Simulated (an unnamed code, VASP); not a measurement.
# Cross-check of ZnBr2 between VASP and the unnamed code, part 2 of 3

Aim: how closely do two programs agree when they are given the same cell, functional and k mesh? The cell is generated by rule, not measured, and may not be a known phase. The cell is taken from a series of runs on this material, whose earlier steps may have relaxed, scaled, displaced or heated it; both programs get it as it stands.

VASP 6.6.1 and the unnamed code.

So far: Starting point; the unnamed code: zone-centre phonons, PBE.

## Step 3: VASP: zone-centre phonons, PBE

Level of this step: PBE; plane waves and PAW (Zn, Br); invented cell (VASP).

The same cell, functional and mesh now go to VASP, with its own data sets.

Lines of VASP's logs that name or quote its potential files are left out.

INCAR

```
SYSTEM = ZnBr2
PREC = Accurate
ENCUT = 500
EDIFF = 1E-08
NELM = 120
ISMEAR = 0
SIGMA = 0.01
LREAL = .FALSE.
ALGO = Normal
GGA = PE
NBANDS = 32
LORBIT = 11
LWAVE = .FALSE.
LCHARG = .FALSE.
ISIF = 2
IBRION = 8
LEPSILON = .TRUE.
LASPH = .TRUE.
GGA_COMPAT = .FALSE.
EFERMI = MIDGAP
KPAR = 2
```

POSCAR

```
ZnBr2
1.0
    3.9162592004      0.0000000000      0.0000000000
    0.0000000000      3.9162592004      0.0000000000
    0.0000000000      0.0000000000     13.4194356963
Zn Br
2 4
Direct
    0.5000000000      0.5000000000      0.5000000000
    0.0000000000      0.0000000000      0.0000000000
    0.0000000000      0.5000000000      0.8897408330
    0.5000000000      0.0000000000      0.1102591670
    0.0000000000      0.5000000000      0.3897408330
    0.5000000000      0.0000000000      0.6102591670
```

KPOINTS

```
Automatic mesh
0
Gamma
6 6 2
0 0 0
```

Potentials, in the order of the species: Zn and Br (PBE family, release 64).

Command:

```bash
mpirun -np 2 vasp_std
```

What it wrote:

```text
[banner, memory and clock lines left out]
running    2 mpi-ranks, on    1 nodes
 distrk:  each k-point on    1 cores,    2 groups
 distr:  one band on    1 cores,    1 groups

 POSCAR found type information on POSCAR ZnBr
 POSCAR found :  2 types and       6 ions
 LDA part: xc-table for (Slater+PW92), standard interpolation
 POSCAR, INCAR and KPOINTS ok, starting setup
 FFT: planning ... GRIDC
 FFT: planning ... GRID_SOFT
 FFT: planning ... GRID
 WAVECAR not read
 entering main loop
       N       E                     dE             d eps       ncg     rms          rms(c)
DAV:   1     0.405250862231E+03    0.40525E+03   -0.22295E+04  1280   0.151E+03
DAV:   2     0.316271782381E+02   -0.37362E+03   -0.36107E+03  1584   0.338E+02
DAV:   3    -0.139989020820E+02   -0.45626E+02   -0.45446E+02  1568   0.121E+02
DAV:   4    -0.150242951398E+02   -0.10254E+01   -0.10242E+01  1480   0.204E+01
DAV:   5    -0.150364999227E+02   -0.12205E-01   -0.12204E-01  1488   0.204E+00    0.799E+00
DAV:   6    -0.142450304582E+02    0.79147E+00   -0.15092E+00  1968   0.363E+01    0.647E+00
DAV:   7    -0.141990100877E+02    0.46020E-01   -0.13039E+00  1520   0.664E+00    0.175E+00
DAV:   8    -0.141922834371E+02    0.67267E-02   -0.11515E-01  1568   0.418E+00    0.463E-01
DAV:   9    -0.141924103826E+02   -0.12695E-03   -0.16169E-02  1640   0.193E+00    0.155E-01
DAV:  10    -0.141928980469E+02   -0.48766E-03   -0.21746E-03  1408   0.496E-01    0.587E-02
DAV:  11    -0.141930940430E+02   -0.19600E-03   -0.27808E-04  1440   0.117E-01    0.261E-02
DAV:  12    -0.141931475209E+02   -0.53478E-04   -0.46894E-05  1392   0.399E-02    0.723E-03
DAV:  13    -0.141931491912E+02   -0.16703E-05   -0.71091E-06  1648   0.457E-02    0.259E-03
DAV:  14    -0.141931504061E+02   -0.12148E-05   -0.27591E-06  1336   0.125E-02    0.205E-03
DAV:  15    -0.141931505546E+02   -0.14854E-06   -0.28996E-07  1536   0.526E-03    0.929E-04
DAV:  16    -0.141931505860E+02   -0.31398E-07   -0.36364E-08  1192   0.178E-03    0.428E-04
DAV:  17    -0.141931505893E+02   -0.32596E-08   -0.28938E-09   992   0.369E-04
   1 F= -.14193151E+02 E0= -.14193151E+02  d E =0.000000E+00
 Linear response reoptimize wavefunctions to high precision
DAV:   1    -0.141931505953E+02   -0.60054E-08   -0.88680E-10   848   0.569E-04
DAV:   2    -0.141931505954E+02   -0.12733E-09   -0.34219E-10   688   0.120E-04
DAV:   3    -0.141931505954E+02    0.46384E-10   -0.43896E-11   672   0.442E-05
 Linear response G [H, r] |phi>, progress :
  Direction:   1
       N       E                     dE             d eps       ncg     rms
RMM:   1    -0.160690250316E+03   -0.16069E+03    0.48162E+02  2496   0.954E+01
RMM:   2    -0.156633621176E+03    0.40566E+01   -0.27209E+01  2127   0.280E+01
RMM:   3    -0.156820074029E+03   -0.18645E+00   -0.99352E-01  2170   0.497E+00
RMM:   4    -0.156826421853E+03   -0.63478E-02   -0.47995E-02  2231   0.101E+00
RMM:   5    -0.156826597366E+03   -0.17551E-03   -0.54606E-03  2268   0.256E-01
RMM:   6    -0.156826568404E+03    0.28961E-04   -0.55729E-04  2318   0.755E-02
RMM:   7    -0.156826574320E+03   -0.59159E-05   -0.12564E-04  2340   0.254E-02
RMM:   8    -0.156826566571E+03    0.77486E-05    0.34105E-05  2379   0.989E-03
RMM:   9    -0.156826571488E+03   -0.49166E-05    0.18982E-04  2260   0.488E-03
RMM:  10    -0.156826571001E+03    0.48694E-06   -0.58847E-05  1789   0.320E-03
RMM:  11    -0.156826573475E+03   -0.24736E-05    0.64197E-05  1538   0.272E-03
RMM:  12    -0.156826572146E+03    0.13287E-05    0.17202E-05  1445   0.253E-03
RMM:  13    -0.156826573837E+03   -0.16915E-05   -0.47157E-05  1366   0.241E-03
RMM:  14    -0.156826570482E+03    0.33557E-05    0.12277E-04  1301   0.248E-03
 Linear response G [H, r] |phi>, progress :
  Direction:   2
       N       E                     dE             d eps       ncg     rms
RMM:   1    -0.186875210673E+03   -0.18688E+03    0.19651E+02  2422   0.925E+01
RMM:   2    -0.183997611215E+03    0.28776E+01   -0.21842E+01  2101   0.259E+01
RMM:   3    -0.184444503998E+03   -0.44689E+00   -0.80935E-01  2143   0.425E+00
RMM:   4    -0.184451318836E+03   -0.68148E-02   -0.31573E-02  2215   0.822E-01
RMM:   5    -0.184452006514E+03   -0.68768E-03   -0.43345E-03  2319   0.218E-01
RMM:   6    -0.184451944235E+03    0.62279E-04   -0.73583E-04  2434   0.711E-02
RMM:   7    -0.184451979062E+03   -0.34826E-04   -0.78524E-04  2481   0.325E-02
RMM:   8    -0.184451957677E+03    0.21384E-04   -0.51818E-04  2520   0.207E-02
RMM:   9    -0.184451981935E+03   -0.24258E-04   -0.39744E-04  2409   0.167E-02
RMM:  10    -0.184451962874E+03    0.19061E-04    0.18817E-04  2036   0.158E-02
RMM:  11    -0.184451981043E+03   -0.18169E-04    0.14267E-04  1911   0.154E-02
RMM:  12    -0.184451960269E+03    0.20774E-04    0.70015E-04  1852   0.151E-02
RMM:  13    -0.184451966021E+03   -0.57522E-05    0.10815E-05  1776   0.151E-02
 Linear response G [H, r] |phi>, progress :
  Direction:   3
[...]
RMM:  10    -0.148187683021E+01    0.17728E-04   -0.10508E-07  3507   0.128E-03    0.426E-04
RMM:  11    -0.148189955227E+01   -0.22722E-04   -0.61528E-08  3407   0.724E-04    0.119E-04
RMM:  12    -0.148189408414E+01    0.54681E-05    0.52744E-09  2702   0.138E-04    0.411E-05
RMM:  13    -0.148189409240E+01   -0.82622E-08    0.22579E-08  2255   0.868E-05    0.136E-05
[...]
RMM:  11    -0.210150050285E+00   -0.11233E-07    0.78480E-10  3297   0.747E-06    0.179E-06
RMM:  12    -0.210150053006E+00   -0.27212E-08    0.33579E-10  3024   0.483E-06    0.428E-07
 first order change of Fermi-energy   0.99582E-06
 force on displaced ion       1 direction 1 :  -3.568   0.000   0.002
 Born effective charge ion    1 direction 1 :   2.261   0.000   0.000
 Linear response progress:
  Degree of freedom:   2/  5
       N       E                     dE             d eps       ncg     rms          rms(c)
RMM:   1    -0.219058480902E+00   -0.21906E+00   -0.10318E-02  3149   0.156E+00
RMM:   2    -0.217395257708E+00    0.16632E-02   -0.33603E-03  3093   0.283E-01    0.121E-01
RMM:   3    -0.216680364462E+00    0.71489E-03   -0.22622E-04  3481   0.650E-02    0.724E-02
RMM:   4    -0.216041936406E+00    0.63843E-03   -0.19885E-04  3399   0.513E-02    0.229E-02
RMM:   5    -0.215884402558E+00    0.15753E-03   -0.60008E-05  3596   0.278E-02    0.764E-03
RMM:   6    -0.215881703007E+00    0.26996E-05   -0.70995E-06  3573   0.984E-03    0.301E-03
RMM:   7    -0.215898165005E+00   -0.16462E-04   -0.30054E-06  3575   0.371E-03    0.584E-04
RMM:   8    -0.215898383739E+00   -0.21873E-06   -0.63838E-08  3601   0.107E-03    0.248E-04
RMM:   9    -0.215898135786E+00    0.24795E-06    0.31607E-07  3587   0.571E-04    0.746E-05
RMM:  10    -0.215898712735E+00   -0.57695E-06    0.15768E-07  3559   0.213E-04    0.288E-05
RMM:  11    -0.215898852924E+00   -0.14019E-06    0.75078E-08  3587   0.861E-05    0.942E-06
RMM:  12    -0.215898865043E+00   -0.12119E-07    0.55652E-08  3611   0.184E-05    0.376E-06
RMM:  13    -0.215898859808E+00    0.52350E-08    0.26584E-08  3324   0.966E-06    0.106E-06
 first order change of Fermi-energy   0.35432E-07
 force on displaced ion       1 direction 3 :   0.000   0.000  -9.301
 Born effective charge ion    1 direction 3 :   0.000   0.000   1.207
 Linear response progress:
  Degree of freedom:   3/  5
       N       E                     dE             d eps       ncg     rms          rms(c)
RMM:   1    -0.140447935102E+00   -0.14045E+00    0.58598E-02  4262   0.134E+00
RMM:   2    -0.138870021931E+00    0.15779E-02   -0.53249E-03  3255   0.333E-01    0.500E-02
RMM:   3    -0.139000603734E+00   -0.13058E-03   -0.26388E-04  3477   0.768E-02    0.302E-02
RMM:   4    -0.139202731415E+00   -0.20213E-03   -0.34061E-05  3476   0.270E-02    0.607E-03
RMM:   5    -0.139268654922E+00   -0.65924E-04   -0.36248E-06  3537   0.787E-03    0.171E-03
RMM:   6    -0.139279330152E+00   -0.10675E-04   -0.66541E-07  3271   0.258E-03    0.600E-04
RMM:   7    -0.139282469437E+00   -0.31393E-05   -0.10852E-07  3488   0.110E-03    0.209E-04
RMM:   8    -0.139279351773E+00    0.31177E-05   -0.17522E-08  3260   0.405E-04    0.390E-05
RMM:   9    -0.139280068359E+00   -0.71659E-06   -0.14332E-09  3399   0.138E-04    0.221E-05
RMM:  10    -0.139280171150E+00   -0.10279E-06   -0.25221E-10  3510   0.521E-05    0.869E-06
RMM:  11    -0.139280198082E+00   -0.26932E-07    0.16515E-10  3446   0.219E-05    0.183E-06
RMM:  12    -0.139280219221E+00   -0.21139E-07    0.18139E-10  2854   0.669E-06    0.665E-07
RMM:  13    -0.139280226864E+00   -0.76428E-08   -0.94731E-11  2092   0.292E-06    0.287E-07
 first order change of Fermi-energy   0.49884E-04
 force on displaced ion       3 direction 1 :  -0.669   0.000   0.000
 Born effective charge ion    3 direction 1 :  -0.488   0.000   0.000
 Linear response progress:
  Degree of freedom:   4/  5
       N       E                     dE             d eps       ncg     rms          rms(c)
RMM:   1    -0.138741283203E+00   -0.13874E+00    0.12470E-01  4509   0.155E+00
RMM:   2    -0.138320671560E+00    0.42061E-03   -0.53261E-03  3151   0.399E-01    0.130E-01
RMM:   3    -0.138702868572E+00   -0.38220E-03   -0.33008E-04  3372   0.892E-02    0.689E-02
RMM:   4    -0.139129104626E+00   -0.42624E-03   -0.12677E-04  3330   0.453E-02    0.102E-02
RMM:   5    -0.139112968186E+00    0.16136E-04   -0.70195E-06  3506   0.126E-02    0.449E-03
RMM:   6    -0.139097187590E+00    0.15781E-04   -0.80971E-07  3512   0.375E-03    0.197E-03
RMM:   7    -0.139105749248E+00   -0.85617E-05   -0.18183E-07  3283   0.141E-03    0.364E-04
RMM:   8    -0.139106738257E+00   -0.98901E-06   -0.91910E-09  3568   0.435E-04    0.969E-05
RMM:   9    -0.139106176000E+00    0.56226E-06   -0.17274E-09  3483   0.169E-04    0.277E-05
RMM:  10    -0.139106533435E+00   -0.35744E-06   -0.29446E-10  3478   0.564E-05    0.952E-06
RMM:  11    -0.139106612966E+00   -0.79530E-07   -0.52656E-10  3460   0.282E-05    0.432E-06
RMM:  12    -0.139106618087E+00   -0.51217E-08   -0.20865E-10  2999   0.649E-06    0.141E-06
 first order change of Fermi-energy   0.79687E-04
 force on displaced ion       3 direction 2 :   0.000  -4.498  -0.005
 Born effective charge ion    3 direction 2 :   0.000  -1.798  -0.000
 Linear response progress:
  Degree of freedom:   5/  5
       N       E                     dE             d eps       ncg     rms          rms(c)
RMM:   1    -0.171773083986E+00   -0.17177E+00    0.82598E-02  4643   0.151E+00
RMM:   2    -0.168746018983E+00    0.30271E-02   -0.58318E-03  3091   0.436E-01    0.126E-01
RMM:   3    -0.168858233774E+00   -0.11221E-03   -0.32003E-04  3443   0.101E-01    0.654E-02
RMM:   4    -0.168956841029E+00   -0.98607E-04   -0.84879E-05  3461   0.365E-02    0.158E-02
RMM:   5    -0.168942156373E+00    0.14685E-04   -0.16533E-05  3224   0.175E-02    0.769E-03
RMM:   6    -0.168918438263E+00    0.23718E-04   -0.23131E-06  3486   0.723E-03    0.367E-03
RMM:   7    -0.168901288890E+00    0.17149E-04   -0.13717E-07  3200   0.252E-03    0.110E-03
RMM:   8    -0.168896540567E+00    0.47483E-05   -0.40426E-07  3570   0.159E-03    0.505E-04
RMM:   9    -0.168895589192E+00    0.95137E-06   -0.18628E-07  3201   0.729E-04    0.158E-04
RMM:  10    -0.168894837222E+00    0.75197E-06   -0.74973E-08  3554   0.256E-04    0.478E-05
RMM:  11    -0.168894471944E+00    0.36528E-06   -0.89453E-09  3509   0.110E-04    0.248E-05
RMM:  12    -0.168894418693E+00    0.53251E-07    0.64702E-09  3278   0.432E-05    0.162E-05
RMM:  13    -0.168894309026E+00    0.10967E-06   -0.17308E-09  3220   0.277E-05    0.567E-06
RMM:  14    -0.168894302148E+00    0.68782E-08   -0.15980E-09  3481   0.123E-05    0.304E-06
 first order change of Fermi-energy   0.21597E+00
 force on displaced ion       3 direction 3 :   0.000   0.000  -5.417
 Born effective charge ion    3 direction 3 :   0.000   0.000  -0.604
 Born effective charges drift removed
 Linear response finished
```

(Part 2 of 3 ends here.)

[Lines on the potential files, build, host, timing and source positions are cut from VASP's logs without a mark.]

[Logs are printed without paths, hosts, clocks, repeated set-up lines and the standing remarks that a program may print on its own settings, such as how far it seeks lower states.]

[Hosts, paths, dates, database ids (printed as entryN), source tags and the programs' standing remarks are cut or masked in the printed files.]

[VASP runs that did not converge can be left out without a line of their own.]
